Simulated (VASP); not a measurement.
# Al6Ir (R-3) in VASP: further runs

The runs below take Al6Ir through relaxation of cell and atoms, with PBE.

All numbers are computed with VASP 6.6.1; they aren't measurements. Logs are shortened: lines on timing, memory, paths and dates and some standing lists are left out, and cuts for length are marked.

## (1) The structure

Symmetry: R-3, No. 148, trigonal system. Conventional cell: a = 7.274 Å, b = 7.274 Å, c = 6.735 Å, α = 90.00°, β = 90.00°, γ = 120.00°. Al (site symmetry 1) has 10 Al at 2.75 Å and 2 Ir at 2.75 Å as nearest neighbours. Ir (site symmetry -3) is surrounded by 12 Al at 2.75 Å.

The cell was built by a generator and needn't be a form met in nature.

## (2) Relaxation of cell and atoms, PBE

Contents of INCAR:

```
SYSTEM = Al6Ir
ALGO     = Fast           ! electronic algorithm
EDIFF    = 1E-4           ! SCF threshold, eV
EDIFFG   = -0.08          ! ionic threshold
ENCUT    = 520            ! plane-wave cutoff, eV
GGA      = PE             ! functional
IBRION   = 2              ! ionic algorithm
ISIF     = 3              ! what is computed and relaxed
ISMEAR   = 0              ! smearing method
LASPH    = .True.         ! aspherical terms in the spheres
LCHARG   = .False.        ! write CHGCAR
LREAL    = .False.        ! projectors in reciprocal space
LWAVE    = .False.        ! write WAVECAR
NELM     = 60             ! most SCF steps
NSW      = 24             ! ionic steps
PREC     = Normal         ! precision mode
SIGMA    = 0.15           ! smearing width, eV
```

Contents of KPOINTS:

```
k-points
0
Gamma
  4 4 4
  0 0 0
```

Contents of POSCAR:

```
Al6Ir
1.0
    3.6370000000      2.0998229300      2.2450000000
   -3.6370000000      2.0998229300      2.2450000000
    0.0000000000     -4.1996458600      2.2450000000
Al Ir
6 1
Direct
    0.5714000000      0.2857000000      0.1429000000
    0.2857000000      0.1429000000      0.5714000000
    0.1429000000      0.5714000000      0.2857000000
    0.8571000000      0.4286000000      0.7143000000
    0.4286000000      0.7143000000      0.8571000000
    0.7143000000      0.8571000000      0.4286000000
    0.0000000000      0.0000000000      0.0000000000
```

Potentials or basis: VASP PAW PBE potentials, release 64 (Al, Ir).

Command:

```console
> cat potpaw_PBE.64/Al/POTCAR potpaw_PBE.64/Ir/POTCAR > POTCAR
> mpirun -np 1 vasp_std > vasp.out
```

OUTCAR:

```text
SYSTEM = Al6Ir
   EDIFF = 1E-4
   EDIFFG = -0.08
   ENCUT = 520
   GGA = PE
   IBRION = 2
   ISIF = 3
   ISMEAR = 0
   LASPH = .True.
   LREAL = .False.
   NELM = 60
   NSW = 24
   PREC = Normal

 ion  position               nearest neighbor table
   1  0.571  0.286  0.143-   3 2.75   2 2.75   6 2.75   7 2.75   4 2.75   7 2.75   6 2.75   4 2.75
                             5 2.75   5 2.75   3 2.75   2 2.75
   2  0.286  0.143  0.571-   3 2.75   1 2.75   5 2.75   4 2.75   7 2.75   4 2.75   5 2.75   7 2.75
                             6 2.75   6 2.75   3 2.75   1 2.75
   3  0.143  0.571  0.286-   1 2.75   2 2.75   7 2.75   6 2.75   5 2.75   6 2.75   7 2.75   5 2.75
                             4 2.75   4 2.75   2 2.75   1 2.75
   4  0.857  0.429  0.714-   5 2.75   6 2.75   7 2.75   2 2.75   1 2.75   2 2.75   7 2.75   1 2.75
                             3 2.75   3 2.75   6 2.75   5 2.75
   5  0.429  0.714  0.857-   4 2.75   6 2.75   2 2.75   7 2.75   3 2.75   7 2.75   2 2.75   3 2.75
                             1 2.75   1 2.75   4 2.75   6 2.75
   6  0.714  0.857  0.429-   4 2.75   5 2.75   1 2.75   3 2.75   7 2.75   3 2.75   1 2.75   7 2.75
                             2 2.75   2 2.75   4 2.75   5 2.75
   7  0.000  0.000  0.000-   3 2.75   4 2.75   1 2.75   5 2.75   2 2.75   6 2.75   5 2.75   1 2.75
                             3 2.75   4 2.75   6 2.75   2 2.75

  LATTYP: Found a trigonal (rhomboedric) cell.
 ALAT       =     4.7620426644
 COS(alpha) =    -0.1666216552

  Lattice vectors:

 A1 = (   3.6370000000,   2.0998229300,   2.2450000000)
 A2 = (  -3.6370000000,   2.0998229300,   2.2450000000)
 A3 = (   0.0000000000,  -4.1996458600,   2.2450000000)

Analysis of symmetry for initial positions (statically):
=====================================================================
 Subroutine PRICEL returns:
 Original cell was already a primitive cell.

 Routine SETGRP: Setting up the symmetry group for a
 trigonal (rhombohedral) supercell.

 Subroutine GETGRP returns: Found  6 space group operations
 (whereof  6 operations were pure point group operations)
 out of a pool of 12 trial point group operations.

The static configuration has the point symmetry S_6 .

Analysis of symmetry for dynamics (positions and initial velocities):
=====================================================================
 Subroutine PRICEL returns:
 Original cell was already a primitive cell.

 Routine SETGRP: Setting up the symmetry group for a
 trigonal (rhombohedral) supercell.

 Subroutine GETGRP returns: Found  6 space group operations
 (whereof  6 operations were pure point group operations)
 out of a pool of 12 trial point group operations.

The dynamic configuration has the point symmetry S_6 .

 Subroutine INISYM returns: Found  6 space group operations
 (whereof  6 operations are pure point group operations),
 and found     1 'primitive' translations

----------------------------------------------------------------------------------------

                                     Primitive cell

  volume of cell :     102.8711

  direct lattice vectors                    reciprocal lattice vectors
     3.637000000  2.099822930  2.245000000     0.137475942  0.079371772  0.148478099
    -3.637000000  2.099822930  2.245000000    -0.137475942  0.079371772  0.148478099
     0.000000000 -4.199645860  2.245000000     0.000000000 -0.158743544  0.148478099

  length of vectors
     4.762042664  4.762042664  4.762042666     0.217359745  0.217359745  0.217359745

  position of ions in fractional coordinates (direct lattice)
     0.571400000  0.285700000  0.142900000
     0.285700000  0.142900000  0.571400000
     0.142900000  0.571400000  0.285700000
     0.857100000  0.428600000  0.714300000
     0.428600000  0.714300000  0.857100000
     0.714300000  0.857100000  0.428600000
     0.000000000  0.000000000  0.000000000

  ion indices of the primitive-cell ions
   primitive index   ion index
                 1           1
                 2           2
                 3           3
                 4           4
                 5           5
                 6           6
                 7           7

----------------------------------------------------------------------------------------

 KPOINTS: k-points

Automatic generation of k-mesh.
 Grid dimensions read from file:
 generate k-points for:    4    4    4

 Generating k-lattice:

  Cartesian coordinates                     Fractional coordinates (reciprocal lattice)
     0.034368985  0.019842943  0.037119525     0.250000000 -0.000000000  0.000000000
    -0.034368985  0.019842943  0.037119525    -0.000000000  0.250000000  0.000000000
     0.000000000 -0.039685886  0.037119525     0.000000000  0.000000000  0.250000000

  Length of vectors
     0.054339936  0.054339936  0.054339936

  Shift w.r.t. Gamma in fractional coordinates (k-lattice)
     0.000000000  0.000000000  0.000000000

 Subroutine IBZKPT returns following result:
 ===========================================

 Found     14 irreducible k-points:

 Following reciprocal coordinates:
            Coordinates               Weight
  0.000000  0.000000  0.000000      1.000000
  0.250000  0.000000  0.000000      6.000000
  0.500000  0.000000  0.000000      3.000000
  0.250000  0.250000  0.000000      6.000000
  0.500000  0.250000  0.000000      6.000000
  0.500000  0.000000 -0.250000      6.000000
 -0.250000  0.250000  0.000000      6.000000
  0.500000  0.500000  0.000000      3.000000
  0.250000  0.250000  0.250000      2.000000
  0.500000  0.250000  0.250000      6.000000
 -0.250000  0.250000  0.250000      6.000000
  0.500000  0.500000  0.250000      6.000000
 -0.250000  0.500000  0.250000      6.000000
  0.500000  0.500000  0.500000      1.000000
   k-points           NKPTS =     14   k-points in BZ     NKDIM =     14   number of bands    NBANDS=     17
   number of dos      NEDOS =    301   number of ions     NIONS =      7
   total plane-waves  NPLWV =  21952
   dimension x,y,z NGX =    28 NGY =   28 NGZ =   28
   dimension x,y,z NGXF=    56 NGYF=   56 NGZF=   56
   ions per type =               6   1
   NGX,Y,Z   is equivalent  to a cutoff of   9.77,  9.77,  9.77 a.u.
   NGXF,Y,Z  is equivalent  to a cutoff of  19.55, 19.55, 19.55 a.u.
 SYSTEM =  Al6Ir
   PREC   = normal    normal or accurate (medium, high low for compatibility)
   ISTART =      0    job   : 0-new  1-cont  2-samecut
   ICHARG =      2    charge: 1-file 2-atom 10-const
   ISPIN  =      1    spin polarized calculation?
   LNONCOLLINEAR =      F non collinear calculations
   LSORBIT =      F    spin-orbit coupling
   LASPH  =      T    aspherical Exc in radial PAW
   ENCUT  =  520.0 eV  38.22 Ry    6.18 a.u.   8.85  8.85  8.85*2*pi/ulx,y,z
   NELM   =     60;   NELMIN=  2; NELMDL= -5     # of ELM steps
   EDIFF  = 0.1E-03   stopping-criterion for ELM
   LREAL  =      F    real-space projection
   EDIFFG = -.8E-01   stopping-criterion for IOM
   NSW    =     24    number of steps for IOM
   IBRION =      2    ionic relax: 0-MD 1-quasi-New 2-CG
   NFREE  =      1    steps in history (QN), initial steepest desc. (CG)
   ISIF   =      3    stress and relaxation
   ISYM   =      2    0-nonsym 1-usesym 2-fastsym
   POTIM  = 0.5000    time-step for ionic-motion
   TEBEG  =    0.0;   TEEND  =   0.0 temperature during run
   PSTRESS=    0.0 pullay stress
   NELECT =      27.0000    total number of electrons
   NUPDOWN=      -1.0000    fix difference up-down
   EMIN   =  10.00;   EMAX   =-10.00  energy-range for DOS
   EFERMI =   0.00;   METHOD = LEGACY
   ISMEAR =     0;   SIGMA  =   0.15  broadening in eV -4-tet -1-fermi 0-gaus
   EFERMI_NEDOS =   21; number of points for ismear=-14 and -15
   IALGO  =     68    algorithm
   IMIX   =      4    mixing-type and parameters
     AMIX     =   0.40;   BMIX     =  1.00
     AMIX_MAG =   1.60;   BMIX_MAG =  1.00
  volume/ion in A,a.u.               =      14.70        99.17
  Fermi-wavevector in a.u.,A,eV,Ry     =   1.048170  1.980753 14.948170  1.098660
  Thomas-Fermi vector in A             =   2.183080
   LORBIT       =      0    0 simple, 1 ext, 2 COOP (PROOUT), +10 PAW based schemes
   GGA     = PE    functional components
   LHFCALC =     F    Hartree Fock is set to
   AEXX    =    0.0000 exact exchange contribution
   IVDW    =     0    specifies the selected vdW correction
   LEPSILON=     F    determine dielectric tensor
   LRPA    =     F    only Hartree local field effects (RPA)
 conjugate gradient relaxation of ions
 non-spin polarized calculation
 RMM-DIIS sequential band-by-band and
 Gauss-broadening in eV      SIGMA  =   0.15
  energy-cutoff  :      520.00
  volume of cell :      102.87
 maximum number of plane-waves:      2811
   NGX = 17   NGY = 17   NGZ = 17

--------------------------------------- Ionic step        1  -------------------------------------------

 number of electron      26.9999998 magnetization

 Free energy of the ion-electron system (eV)
  ---------------------------------------------------
  ext. energy  EPLUGINS =         0.00000000
  ---------------------------------------------------
  free energy    TOTEN  =       -33.23076452 eV

  energy without entropy =      -33.20480309  energy(sigma->0) =      -33.21778380

------------------------ aborting loop because EDIFF is reached ----------------------------------------

  FORCE on cell =-STRESS in cart. coord.  units (eV):
  Direction    XX          YY          ZZ          XY          YZ          ZX
  --------------------------------------------------------------------------------------
  -------------------------------------------------------------------------------------
  Total        2.4199397      2.4199397      2.6326071     -0.0000000      0.0000000      0.0000000
  in kB       37.6896020     37.6896020     41.0018124     -0.0000002      0.0000000      0.0000000
  external PRESSURE =      38.7936721 kB  Pullay stress =       0.0000000 kB
[... 190 lines left out ...]
  energy  without entropy=      -33.2879555562  energy(sigma->0) =      -33.30473256

--------------------------------------- Ionic step        6  -------------------------------------------

 number of electron      27.0000003 magnetization

 Free energy of the ion-electron system (eV)
  ---------------------------------------------------
  ext. energy  EPLUGINS =         0.00000000
  ---------------------------------------------------
  free energy    TOTEN  =       -33.32463253 eV

  energy without entropy =      -33.29144466  energy(sigma->0) =      -33.30803859

 E-fermi :   8.9667     XC(G=0): -10.9225

 val. band max:        8.8831147416   @ k =   0.5000   0.0000  -0.2500
 cond. band min:       8.9743596820   @ k =   0.2500   0.0000   0.0000
 fundamental gap:      0.0912449404
 Fermi energy:         8.9667401207

 k-point     1 :       0.0000    0.0000    0.0000
  band No.  band energies     occupation
      1      -2.6206      2.00000
      2       2.8031      2.00000
      3       2.8031      2.00000
      4       3.9436      2.00000
      5       4.2986      2.00000
      6       4.2986      2.00000
[... 9 lines left out ...]
     16       9.9672      0.00000
     17      10.7520      0.00000
[... 292 lines left out ...]
  FREE ENERGIE OF THE ION-ELECTRON SYSTEM (eV)
  ---------------------------------------------------
  free  energy   TOTEN  =       -33.3246325324 eV

  energy  without entropy=      -33.2914446567  energy(sigma->0) =      -33.30803859

 reached required accuracy - stopping structural energy minimisation
```

It took 44 s on 1 thread of Intel Xeon Platinum 8488C (Sapphire Rapids), shared host; peak memory 0.17 GiB.

Results:

| Quantity | Value |
| --- | --- |
| Free energy | -33.3246 eV |
| Relaxed volume | 15.21 Å³/atom |
| Relaxed cell | a = 4.815 Å, b = 4.815 Å, c = 4.815 Å, α = 99.50°, β = 99.50°, γ = 99.50° |
| Space group after relaxing (to 0.05 Å) | R-3 (No. 148) |
| Energy gained by relaxing | 13.4 meV/atom |
| Ionic steps | 6 |
| Pressure after relaxing | 0.1 GPa |
| Largest force after relaxing | 0.068 eV/Å |
| Band gap on the k mesh | none (metal or under the smearing width) |

Forces in eV/Å, atoms in the order of the input:
```
Al   0.017 -0.038  0.054
Al  -0.042  0.004  0.054
Al   0.025  0.034  0.054
Al  -0.025 -0.034 -0.054
Al  -0.017  0.038 -0.054
Al   0.042 -0.004 -0.054
Ir   0.000  0.000  0.000
```

Step by step:
```
step  energy change (eV)  largest force (eV/Å)  pressure (GPa)  volume (Å³)
   1              0.0000                0.3527            3.88       102.87
   2             -0.0573                0.2404           -2.31       108.26
   3             -0.0636                0.2641           -0.86       106.96
   4             -0.0832                0.1476           -0.45       106.69
   5             -0.0907                0.1024            0.07       106.40
   6             -0.0939                0.0680            0.10       106.47
```

Final structure:
```
Al Ir
1.0
     3.67530    2.12194    2.27539
    -3.67530    2.12194    2.27539
     0.00000   -4.24387    2.27539
Al Ir
6 1
Cartesian
  1.0723 1.1764 2.2530
  0.4826 -1.5168 2.2530
  -1.5549 0.3404 2.2530
  1.5549 -0.3404 4.5732
  -1.0723 -1.1764 4.5732
  -0.4826 1.5168 4.5732
  0.0000 0.0000 6.8262
```

Levels at points of the mesh, in eV from the Fermi level:
```
           k point  band 11  band 12  band 13  band 14  band 15  band 16
(0.00, 0.00, 0.00)    -1.60    -1.60    -1.27    -0.34    -0.34     1.00
(0.50, 0.00, 0.00)    -1.80    -1.70    -1.61     0.14     0.75     0.83
(0.50, 0.50, 0.00)    -2.62    -1.98    -1.15     0.37     0.87     1.77
(0.50, 0.50, 0.50)    -2.13    -2.13    -1.18     2.62     3.37     3.37
```

Caveat: the relaxation stopped at a loose force limit of 0.08 eV/Å, so its end isn't a converged minimum. Spin-orbit coupling is left out, which matters for the levels of Ir.

## (3) Relaxation of cell and atoms, PBE

This run uses another cell than the first one, of 20.56 Å³/atom, 1.399 times its volume.

INCAR is that of step 2.

KPOINTS is that of step 2.

Contents of POSCAR:

```
Al6Ir
1.0
   -3.3012986800      3.3012986800      3.3012986800
    3.3012986800     -3.3012986800      3.3012986800
    3.3012986800      3.3012986800     -3.3012986800
Al Ir
6 1
Direct
    0.0000000000      0.2915476600      0.2915476600
    0.0000000000      0.7084523400      0.7084523400
    0.2915476600      0.0000000000      0.2915476600
    0.7084523400      0.0000000000      0.7084523400
    0.2915476600      0.2915476600      0.0000000000
    0.7084523400      0.7084523400      0.0000000000
    0.0000000000      0.0000000000      0.0000000000
```

Potentials or basis: VASP PAW PBE potentials, release 64 (Al, Ir).

Command:

```console
> cat potpaw_PBE.64/Al/POTCAR potpaw_PBE.64/Ir/POTCAR > POTCAR
> mpirun -np 1 vasp_std > vasp.out
```

It took 73 s on 1 thread of Intel Xeon Platinum 8488C (Sapphire Rapids), shared host; peak memory 0.19 GiB.

Results (log left out):

| Item | Value |
| --- | --- |
| Free energy | -29.2999 eV |
| Relaxed volume | 25.87 Å³/atom |
| Relaxed cell | a = 6.173 Å, b = 6.173 Å, c = 6.173 Å, α = 109.47°, β = 109.47°, γ = 109.47° |
| Space group after relaxing (to 0.05 Å) | Im-3m (No. 229) |
| Energy gained by relaxing | 2032.3 meV/atom |
| Ionic steps | 8 |
| Pressure after relaxing | -0.1 GPa |
| Largest force after relaxing | 0.061 eV/Å |
| Band gap on the k mesh | none (metal or under the smearing width) |

Forces on the atoms (eV/Å):
```
Al   0.061  0.000  0.000
Al  -0.061  0.000  0.000
Al   0.000  0.061  0.000
Al   0.000 -0.061  0.000
Al   0.000  0.000  0.061
Al   0.000  0.000 -0.061
Ir   0.000  0.000  0.000
```

The path:
```
step  energy change (eV)  largest force (eV/Å)  pressure (GPa)  volume (Å³)
   1              0.0000               15.3334           52.18       143.92
   2             17.6936               22.2143           10.61       333.30
   3            -12.1379                4.4392           -4.10       197.01
   4            -13.3565                3.0528           -2.46       186.73
   5            -14.1023                0.1571            3.82       169.82
   6            -14.1214                0.7076            2.54       172.53
   7            -14.1228                0.5895            2.82       171.93
   8            -14.2261                0.0607           -0.13       181.06
```

Final structure:
```
Al Ir
1.0
    -3.56386    3.56386    3.56386
     3.56386   -3.56386    3.56386
     3.56386    3.56386   -3.56386
Al Ir
6 1
Direct
  0.00000 0.32890 0.32890
  0.00000 0.67110 0.67110
  0.32890 0.00000 0.32890
  0.67110 0.00000 0.67110
  0.32890 0.32890 0.00000
  0.67110 0.67110 0.00000
  0.00000 0.00000 0.00000
```

Levels at points of the mesh, in eV from the Fermi level:
```
           k point  band 11  band 12  band 13  band 14  band 15  band 16
(0.00, 0.00, 0.00)    -2.91    -2.91    -0.89    -0.89    -0.89     1.51
(0.50, 0.00, 0.00)    -1.02    -0.95    -0.71     0.71     0.91     1.22
(0.50, 0.50, 0.50)    -3.36    -2.09     0.53     0.53     0.53     3.04
```

Caveat: the volume moved by over 15 % at a fixed basis, so the end points are rough; the relaxation stopped at a loose force limit of 0.08 eV/Å, so its end isn't a converged minimum.

[end of part 1 of 2]
